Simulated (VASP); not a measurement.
# CoCl2 (Fm-3m) in VASP: further runs

CoCl2 is run at these levels: PBE+U; tasks: single point.

Program: VASP 6.6.1. These are calculated values, not measurements. Logs are shortened: lines on timing, memory, paths and dates and some standing lists are left out, and cuts for length are marked.

### 1 The cell of the first run

Symmetry: Fm-3m, No. 225, cubic system. Conventional cell: a = 6.124 Å, b = 6.124 Å, c = 6.124 Å, α = 90.00°, β = 90.00°, γ = 90.00°. Co (site symmetry m-3m) has 8 Cl at 2.65 Å within 3.5 Å. Within 3.5 Å of Cl (site symmetry -43m) lie 4 Co at 2.65 Å and 6 Cl at 3.06 Å.

### 2 Single point, PBE+U, collinear spin, ferromagnetic start

File INCAR:

```
SYSTEM = CoCl2
PREC     = Accurate       ! precision mode
ENCUT    = 600            ! plane-wave cutoff, eV
EDIFF    = 1E-6           ! SCF threshold, eV
ISMEAR   = 0              ! smearing method
SIGMA    = 0.05           ! smearing width, eV
LREAL    = .FALSE.        ! projectors in reciprocal space
LASPH    = .TRUE.         ! aspherical terms in the spheres
NELM     = 200            ! most SCF steps
ALGO     = Normal         ! electronic algorithm
ISIF     = 2              ! what is computed and relaxed
LWAVE    = .FALSE.        ! write WAVECAR
LCHARG   = .FALSE.        ! write CHGCAR
ISPIN    = 2              ! spin polarisation
MAGMOM   = 3 0.1 0.1      ! initial moments
LORBIT   = 11             ! projections on sites
LMAXMIX  = 4              ! l up to which the mixer works
LDAU     = .TRUE.         ! DFT+U
LDAUTYPE = 2            
LDAUL    = 2 -1           ! shell
LDAUU    = 4 0            ! U, eV
LDAUJ    = 0 0          
LDAUPRINT= 1            
GGA      = PE             ! functional
NBANDS   = 22             ! bands
GGA_COMPAT= .FALSE.
```

File KPOINTS:

```
regular mesh
0
G
  5 5 5
  0 0 0
```

File POSCAR:

```
CoCl2
1.0
    0.0000000000      3.0618623500      3.0618623500
    3.0618623500      0.0000000000      3.0618623500
    3.0618623500      3.0618623500      0.0000000000
Co Cl
1 2
Direct
    0.0000000000      0.0000000000      0.0000000000
    0.2500000000      0.2500000000      0.2500000000
    0.7500000000      0.7500000000      0.7500000000
```

Potentials or basis: VASP PAW PBE potentials, release 64 (Co, Cl).

Run with:

```
$ cat potpaw_PBE.64/Co/POTCAR potpaw_PBE.64/Cl/POTCAR > POTCAR
$ mpirun -np 1 vasp_std > vasp.out
```

OUTCAR:

```text
SYSTEM = CoCl2
   PREC = Accurate
   ENCUT = 600
   EDIFF = 1E-6
   ISMEAR = 0
   LREAL = .FALSE.
   LASPH = .TRUE.
   NELM = 200
   ISIF = 2
   ISPIN = 2
   LORBIT = 11
   GGA = PE

 ion  position               nearest neighbor table
   1  0.000  0.000  0.000-   3 2.65   3 2.65   3 2.65   2 2.65   3 2.65   2 2.65   2 2.65   2 2.65

   2  0.250  0.250  0.250-   1 2.65   1 2.65   1 2.65   1 2.65
   3  0.750  0.750  0.750-   1 2.65   1 2.65   1 2.65   1 2.65

  LATTYP: Found a face centered cubic cell.
 ALAT       =     6.1237247000

  Lattice vectors:

 A1 = (   0.0000000000,   3.0618623500,   3.0618623500)
 A2 = (   3.0618623500,   0.0000000000,   3.0618623500)
 A3 = (   3.0618623500,   3.0618623500,   0.0000000000)

Analysis of symmetry for initial positions (statically):
=====================================================================
 Subroutine PRICEL returns:
 Original cell was already a primitive cell.

 Routine SETGRP: Setting up the symmetry group for a
 face centered cubic supercell.

 Subroutine GETGRP returns: Found 48 space group operations
 (whereof 48 operations were pure point group operations)
 out of a pool of 48 trial point group operations.

The static configuration has the point symmetry O_h .

Analysis of symmetry for dynamics (positions and initial velocities):
=====================================================================
 Subroutine PRICEL returns:
 Original cell was already a primitive cell.

 Routine SETGRP: Setting up the symmetry group for a
 face centered cubic supercell.

 Subroutine GETGRP returns: Found 48 space group operations
 (whereof 48 operations were pure point group operations)
 out of a pool of 48 trial point group operations.

The dynamic configuration has the point symmetry O_h .

Analysis of structural, dynamic, and magnetic symmetry:
=====================================================================
 Subroutine PRICEL returns:
 Original cell was already a primitive cell.

 Routine SETGRP: Setting up the symmetry group for a
 face centered cubic supercell.

 Subroutine GETGRP returns: Found 48 space group operations
 (whereof 48 operations were pure point group operations)
 out of a pool of 48 trial point group operations.

The overall configuration has the point symmetry O_h .

 Subroutine INISYM returns: Found 48 space group operations
 (whereof 48 operations are pure point group operations),
 and found     1 'primitive' translations

----------------------------------------------------------------------------------------

                                     Primitive cell

  volume of cell :      57.4099

  direct lattice vectors                    reciprocal lattice vectors
     0.000000000  3.061862350  3.061862350    -0.163299307  0.163299307  0.163299307
     3.061862350  0.000000000  3.061862350     0.163299307 -0.163299307  0.163299307
     3.061862350  3.061862350  0.000000000     0.163299307  0.163299307 -0.163299307

  length of vectors
     4.330127261  4.330127261  4.330127261     0.282842697  0.282842697  0.282842697

  position of ions in fractional coordinates (direct lattice)
     0.000000000  0.000000000  0.000000000
     0.250000000  0.250000000  0.250000000
     0.750000000  0.750000000  0.750000000

  ion indices of the primitive-cell ions
   primitive index   ion index
                 1           1
                 2           2
                 3           3

----------------------------------------------------------------------------------------

 KPOINTS: regular mesh

Automatic generation of k-mesh.
 Grid dimensions read from file:
 generate k-points for:    5    5    5

 Generating k-lattice:

  Cartesian coordinates                     Fractional coordinates (reciprocal lattice)
    -0.032659861  0.032659861  0.032659861     0.200000000  0.000000000  0.000000000
     0.032659861 -0.032659861  0.032659861     0.000000000  0.200000000  0.000000000
     0.032659861  0.032659861 -0.032659861     0.000000000  0.000000000  0.200000000

  Length of vectors
     0.056568539  0.056568539  0.056568539

  Shift w.r.t. Gamma in fractional coordinates (k-lattice)
     0.000000000  0.000000000  0.000000000

 Subroutine IBZKPT returns following result:
 ===========================================

 Found     10 irreducible k-points:
[... 26 lines left out ...]
   LNONCOLLINEAR =      F non collinear calculations
   LSORBIT =      F    spin-orbit coupling
   LASPH  =      T    aspherical Exc in radial PAW
   ENCUT  =  600.0 eV  44.10 Ry    6.64 a.u.   8.65  8.65  8.65*2*pi/ulx,y,z
   NELM   =    200;   NELMIN=  2; NELMDL= -5     # of ELM steps
   EDIFF  = 0.1E-05   stopping-criterion for ELM
   LREAL  =      F    real-space projection
   EDIFFG = 0.1E-04   stopping-criterion for IOM
   NSW    =      0    number of steps for IOM
   IBRION =     -1    ionic relax: 0-MD 1-quasi-New 2-CG
   NFREE  =      0    steps in history (QN), initial steepest desc. (CG)
   ISIF   =      2    stress and relaxation
   ISYM   =      2    0-nonsym 1-usesym 2-fastsym
   POTIM  = 0.5000    time-step for ionic-motion
   TEBEG  =    0.0;   TEEND  =   0.0 temperature during run
   PSTRESS=    0.0 pullay stress
   NELECT =      23.0000    total number of electrons
   NUPDOWN=      -1.0000    fix difference up-down
   EMIN   =  10.00;   EMAX   =-10.00  energy-range for DOS
   EFERMI =   0.00;   METHOD = LEGACY
   ISMEAR =     0;   SIGMA  =   0.05  broadening in eV -4-tet -1-fermi 0-gaus
   EFERMI_NEDOS =   21; number of points for ismear=-14 and -15
   IALGO  =     38    algorithm
   IMIX   =      4    mixing-type and parameters
     AMIX     =   0.40;   BMIX     =  1.00
     AMIX_MAG =   1.60;   BMIX_MAG =  1.00
  volume/ion in A,a.u.               =      19.14       129.14
  Fermi-wavevector in a.u.,A,eV,Ry     =   1.206855  2.280625 19.816874  1.456499
  Thomas-Fermi vector in A             =   2.342510
   LORBIT       =     11    0 simple, 1 ext, 2 COOP (PROOUT), +10 PAW based schemes
 LDA+U is selected, type is set to LDAUTYPE =  2
   angular momentum for each species LDAUL =     2   -1
   U (eV)           for each species LDAUU =   4.0  0.0
   J (eV)           for each species LDAUJ =   0.0  0.0
   GGA     = PE    functional components
   LHFCALC =     F    Hartree Fock is set to
   AEXX    =    0.0000 exact exchange contribution
   IVDW    =     0    specifies the selected vdW correction
   LEPSILON=     F    determine dielectric tensor
   LRPA    =     F    only Hartree local field effects (RPA)
 spin polarized calculation
 Gauss-broadening in eV      SIGMA  =   0.05
  energy-cutoff  :      600.00
  volume of cell :       57.41
 maximum number of plane-waves:      1936
   NGX = 17   NGY = 17   NGZ = 17

atom =   1  type =  1  l = 2

 onsite density matrix

spin component  1

  0.9812  0.0000 -0.0000 -0.0000  0.0000
  0.0000  0.9812  0.0000 -0.0000 -0.0000
 -0.0000  0.0000  0.9600 -0.0000 -0.0000
 -0.0000 -0.0000 -0.0000  0.9812 -0.0000
  0.0000 -0.0000 -0.0000 -0.0000  0.9600

spin component  2

  0.0929  0.0000 -0.0000  0.0000 -0.0000
  0.0000  0.0929 -0.0000 -0.0000 -0.0000
 -0.0000 -0.0000  0.9520  0.0000 -0.0000
  0.0000 -0.0000  0.0000  0.0929  0.0000
 -0.0000 -0.0000 -0.0000  0.0000  0.9520

 occupancies and eigenvectors

  o =  0.0929  v =  0.0000  0.0000  0.0000  0.0000  0.0000  0.0000 -0.0141 -0.0000 -0.9999 -0.0000      0.0000  0.0000  0.0000  0.0000  0.0000  0.0000  0.0000  0.0000  0.0000  0.0000
  o =  0.0929  v =  0.0000  0.0000  0.0000  0.0000  0.0000  1.0000  0.0000  0.0000  0.0000  0.0000      0.0000  0.0000  0.0000  0.0000  0.0000  0.0000  0.0000  0.0000  0.0000  0.0000
  o =  0.0929  v =  0.0000  0.0000  0.0000  0.0000  0.0000  0.0000  0.9999 -0.0000 -0.0141  0.0000      0.0000  0.0000  0.0000  0.0000  0.0000  0.0000  0.0000  0.0000  0.0000  0.0000
  o =  0.9520  v =  0.0000  0.0000  0.0000  0.0000  0.0000  0.0000 -0.0000  1.0000 -0.0000  0.0092      0.0000  0.0000  0.0000  0.0000  0.0000  0.0000  0.0000  0.0000  0.0000  0.0000
  o =  0.9520  v =  0.0000  0.0000  0.0000  0.0000  0.0000  0.0000 -0.0000 -0.0092 -0.0000  1.0000      0.0000  0.0000  0.0000  0.0000  0.0000  0.0000  0.0000  0.0000  0.0000  0.0000
  o =  0.9600  v =  0.0000 -0.0000  0.9978  0.0000 -0.0659  0.0000  0.0000  0.0000  0.0000  0.0000      0.0000  0.0000  0.0000  0.0000  0.0000  0.0000  0.0000  0.0000  0.0000  0.0000
  o =  0.9600  v =  0.0000 -0.0000  0.0659 -0.0000  0.9978  0.0000  0.0000  0.0000  0.0000  0.0000      0.0000  0.0000  0.0000  0.0000  0.0000  0.0000  0.0000  0.0000  0.0000  0.0000
  o =  0.9812  v =  1.0000  0.0000  0.0000  0.0000  0.0000  0.0000  0.0000  0.0000  0.0000  0.0000      0.0000  0.0000  0.0000  0.0000  0.0000  0.0000  0.0000  0.0000  0.0000  0.0000
  o =  0.9812  v =  0.0000  0.1462  0.0000 -0.9893  0.0000  0.0000  0.0000  0.0000  0.0000  0.0000      0.0000  0.0000  0.0000  0.0000  0.0000  0.0000  0.0000  0.0000  0.0000  0.0000
  o =  0.9812  v =  0.0000 -0.9893 -0.0000 -0.1462 -0.0000  0.0000  0.0000  0.0000  0.0000  0.0000      0.0000  0.0000  0.0000  0.0000  0.0000  0.0000  0.0000  0.0000  0.0000  0.0000

 number of electron      22.9999998 magnetization       2.9999864

 Free energy of the ion-electron system (eV)
  ---------------------------------------------------
  ext. energy  EPLUGINS =         0.00000000
  ---------------------------------------------------
  free energy    TOTEN  =       -10.12805408 eV

  energy without entropy =      -10.12805408  energy(sigma->0) =      -10.12805408

 E-fermi :   3.7989     XC(G=0):  -9.7944

 val. band max:        3.5496699893   @ k =  -0.4000   0.4000   0.0000
 cond. band min:       5.6752119442   @ k =  -0.4000   0.4000   0.0000
 fundamental gap:      2.1255419549
 Fermi energy:         3.7989155776

 spin component 1

 k-point     1 :       0.0000    0.0000    0.0000
  band No.  band energies     occupation
      1     -11.8945      1.00000
      2      -9.5233      1.00000
      3      -2.3299      1.00000
      4      -2.3299      1.00000
      5      -2.3298      1.00000
      6      -0.4512      1.00000
[... 239 lines left out ...]
     21      16.5657      0.00000
     22      17.2071      0.00000
 Fermi energy:         3.7989155776

 spin component 2

 k-point     1 :       0.0000    0.0000    0.0000
  band No.  band energies     occupation
      1     -11.7461      1.00000
      2      -9.3666      1.00000
      3       0.0327      1.00000
      4       0.0328      1.00000
      5       0.0329      1.00000
      6       1.0351      1.00000
[... 239 lines left out ...]
     21      16.8777      0.00000
     22      17.3839      0.00000

------------------------ aborting loop because EDIFF is reached ----------------------------------------

  FORCE on cell =-STRESS in cart. coord.  units (eV):
  Direction    XX          YY          ZZ          XY          YZ          ZX
  --------------------------------------------------------------------------------------
  -------------------------------------------------------------------------------------
  Total        0.8074389      0.8074389      0.8074389      0.0000000      0.0000000      0.0000000
  in kB       22.5337389     22.5337389     22.5337389      0.0000000      0.0000000      0.0000000
  external PRESSURE =      22.5337389 kB  Pullay stress =       0.0000000 kB

 VOLUME and BASIS-vectors are now :
 -----------------------------------------------------------------------------
  energy-cutoff  :      600.00
  volume of cell :       57.41
      direct lattice vectors                 reciprocal lattice vectors
     0.000000000  3.061862350  3.061862350    -0.163299307  0.163299307  0.163299307
     3.061862350  0.000000000  3.061862350     0.163299307 -0.163299307  0.163299307
     3.061862350  3.061862350  0.000000000     0.163299307  0.163299307 -0.163299307

 POSITION                                       TOTAL-FORCE (eV/Angst)
 -----------------------------------------------------------------------------------
      0.00000      0.00000      0.00000        -0.000000      0.000000     -0.000000
      1.53093      1.53093      1.53093        -0.000000     -0.000000     -0.000000
      4.59279      4.59279      4.59279         0.000000      0.000000      0.000000
 -----------------------------------------------------------------------------------
    total drift:                                0.000000      0.000000      0.000000

  FREE ENERGIE OF THE ION-ELECTRON SYSTEM (eV)
  ---------------------------------------------------
  free  energy   TOTEN  =       -10.1280540786 eV

  energy  without entropy=      -10.1280540786  energy(sigma->0) =      -10.12805408

 total charge

# of ion       s       p       d       tot
------------------------------------------
    1        0.234   0.220   7.029   7.484
    2        1.609   3.527   0.000   5.135
    3        1.609   3.527   0.000   5.135
--------------------------------------------------
tot          3.452   7.273   7.029  17.755

 magnetization (x)

# of ion       s       p       d       tot
------------------------------------------
    1        0.013   0.009   2.679   2.701
    2        0.008   0.110   0.000   0.118
    3        0.008   0.110   0.000   0.118
--------------------------------------------------
tot          0.029   0.229   2.679   2.937
```

It used 43 s of CPU time on 1 thread of Intel Xeon 8481C (shared host).

Results:

```
Free energy                                           : -10.1281 eV
Pressure                                              : 2.3 GPa
Band gap on the k mesh                                : 2.13 eV
Net moment                                            : 3.00 μB per cell
Site moments                                          : Co +2.70; Cl +0.12 μB
Valence electrons inside the program's atomic spheres : Co 7.48; Cl 5.13
```

Eigenvalues of the final occupation matrices:
| site | spin | trace | eigenvalues |
| --- | --- | --- | --- |
| site 1 d | 1 | 4.86 | 0.96 0.96 0.98 0.98 0.98 |
| site 1 d | 2 | 2.18 | 0.09 0.09 0.09 0.95 0.95 |

Caveat: an odd mesh through Γ misses points on the zone boundary, where band edges can lie; a cell with one magnetic atom can't hold antiferromagnetic order, which such compounds often take.

### 3 Single point, PBE+U, collinear spin, ferromagnetic start

File INCAR:

```
PREC = Accurate
ENCUT = 600
EDIFF = 1E-6
ISMEAR = 0
SIGMA = 0.05
LREAL = False
LASPH = True
NELM = 200
ALGO = Normal
ISIF = 2
LWAVE = False
LCHARG = False
ISPIN = 2
MAGMOM = 2.95 0.14 0.14
LORBIT = 11
LMAXMIX = 4
LDAU = True
LDAUTYPE = 2
LDAUL = 2 -1
LDAUU = 4 0
LDAUJ = 0 0
LDAUPRINT = 1
GGA = PE
NBANDS = 22
GGA_COMPAT = False
```

File KPOINTS:

```
regular mesh
0
Gamma
  5 5 5
```

POSCAR is that of step 2.

Potentials or basis: VASP PAW PBE potentials, release 64 (Co, Cl).

Run with:

```
$ cat potpaw_PBE.64/Co/POTCAR potpaw_PBE.64/Cl/POTCAR > POTCAR
$ mpirun -np 1 vasp_std > vasp.out
```

OUTCAR:

```text
PREC = Accurate
   ENCUT = 600
   EDIFF = 1E-6
   ISMEAR = 0
   LREAL = False
   LASPH = True
   NELM = 200
   ISIF = 2
   ISPIN = 2
   LORBIT = 11
   GGA = PE

 ion  position               nearest neighbor table
   1  0.000  0.000  0.000-   3 2.65   3 2.65   3 2.65   2 2.65   3 2.65   2 2.65   2 2.65   2 2.65

   2  0.250  0.250  0.250-   1 2.65   1 2.65   1 2.65   1 2.65
   3  0.750  0.750  0.750-   1 2.65   1 2.65   1 2.65   1 2.65

  LATTYP: Found a face centered cubic cell.
 ALAT       =     6.1237247000

  Lattice vectors:

 A1 = (   0.0000000000,   3.0618623500,   3.0618623500)
 A2 = (   3.0618623500,   0.0000000000,   3.0618623500)
 A3 = (   3.0618623500,   3.0618623500,   0.0000000000)

Analysis of symmetry for initial positions (statically):
=====================================================================
 Subroutine PRICEL returns:
 Original cell was already a primitive cell.

[... 716 lines left out ...]
     21      16.8777      0.00000
     22      17.3839      0.00000

------------------------ aborting loop because EDIFF is reached ----------------------------------------

  FORCE on cell =-STRESS in cart. coord.  units (eV):
  Direction    XX          YY          ZZ          XY          YZ          ZX
  --------------------------------------------------------------------------------------
  -------------------------------------------------------------------------------------
  Total        0.8075646      0.8075646      0.8075646      0.0000000      0.0000000      0.0000000
  in kB       22.5372473     22.5372473     22.5372473      0.0000000      0.0000000      0.0000000
  external PRESSURE =      22.5372473 kB  Pullay stress =       0.0000000 kB

 VOLUME and BASIS-vectors are now :
 -----------------------------------------------------------------------------
  energy-cutoff  :      600.00
  volume of cell :       57.41
      direct lattice vectors                 reciprocal lattice vectors
     0.000000000  3.061862350  3.061862350    -0.163299307  0.163299307  0.163299307
     3.061862350  0.000000000  3.061862350     0.163299307 -0.163299307  0.163299307
     3.061862350  3.061862350  0.000000000     0.163299307  0.163299307 -0.163299307

 POSITION                                       TOTAL-FORCE (eV/Angst)
 -----------------------------------------------------------------------------------
      0.00000      0.00000      0.00000         0.000000      0.000000      0.000000
      1.53093      1.53093      1.53093         0.000000      0.000000      0.000000
      4.59279      4.59279      4.59279        -0.000000     -0.000000     -0.000000
 -----------------------------------------------------------------------------------
    total drift:                                0.000000      0.000000      0.000000

  FREE ENERGIE OF THE ION-ELECTRON SYSTEM (eV)
  ---------------------------------------------------
  free  energy   TOTEN  =       -10.1280540750 eV

  energy  without entropy=      -10.1280540750  energy(sigma->0) =      -10.12805407

 total charge

# of ion       s       p       d       tot
------------------------------------------
    1        0.234   0.220   7.029   7.484
    2        1.609   3.527   0.000   5.135
    3        1.609   3.527   0.000   5.135
--------------------------------------------------
tot          3.452   7.273   7.029  17.755

 magnetization (x)

# of ion       s       p       d       tot
------------------------------------------
    1        0.013   0.009   2.679   2.701
    2        0.008   0.110   0.000   0.118
    3        0.008   0.110   0.000   0.118
--------------------------------------------------
tot          0.029   0.229   2.679   2.937
```

It used 36 s of CPU time on 1 thread of Intel Xeon 8481C (shared host).

What came out:

* Free energy: -10.1281 eV
* Pressure: 2.3 GPa
* Band gap on the k mesh: 2.13 eV
* Net moment: 3.00 μB per cell
* Site moments: Co +2.70; Cl +0.12 μB
* Valence electrons inside the program's atomic spheres: Co 7.48; Cl 5.13

Eigenvalues of the final occupation matrices:
```
    site  spin  trace               eigenvalues
site 1 d     1   4.86  0.96 0.96 0.98 0.98 0.98
site 1 d     2   2.18  0.09 0.09 0.09 0.95 0.95
```

Caveat: an odd mesh through Γ misses points on the zone boundary, where band edges can lie; a cell with one magnetic atom can't hold antiferromagnetic order, which such compounds often take. The state reached can hang on the start; a lower one may exist.
